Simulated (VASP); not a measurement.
Data:

```
MnAs
1.0
    1.82314    -3.15777     0.00000
    1.82314     3.15777     0.00000
    0.00000     0.00000     5.49657
Mn As
2 2
Cartesian
  0.00000   0.00000   2.74828
  0.00000   0.00000   5.49657
  1.82314   1.05259   1.37414
  1.82314  -1.05259   4.12243
```
Starting moments (μB, in the order of the record's atoms Mn Mn As As): 2.9 2.9 -0.1 -0.1.

Computed with PBE GGA, VASP's PBE PAW potentials (set 64) (plane waves; VASP). Settings: 400 eV cut-off, 11×11×6 Γ-centred mesh, tetrahedra with Blöchl corrections, potentials Mn_pv As.

The cores are frozen, which limits the accuracy of field gradients.

**Question.** Give the principal components of the electric field gradient (V/Å²) and the asymmetry η at each nucleus.

**Answer.** 
```csv
atom,Vxx,Vyy,Vzz,η
Mn1,23.1,23.1,-46.2,0.00
Mn2,23.1,23.1,-46.2,0.00
As3,-8.6,-8.6,17.1,0.00
As4,-8.6,-8.6,17.1,0.00
```

The compound is MnAs in the NiAs type structure. It was relaxed first, which changed the volume by -7 %.
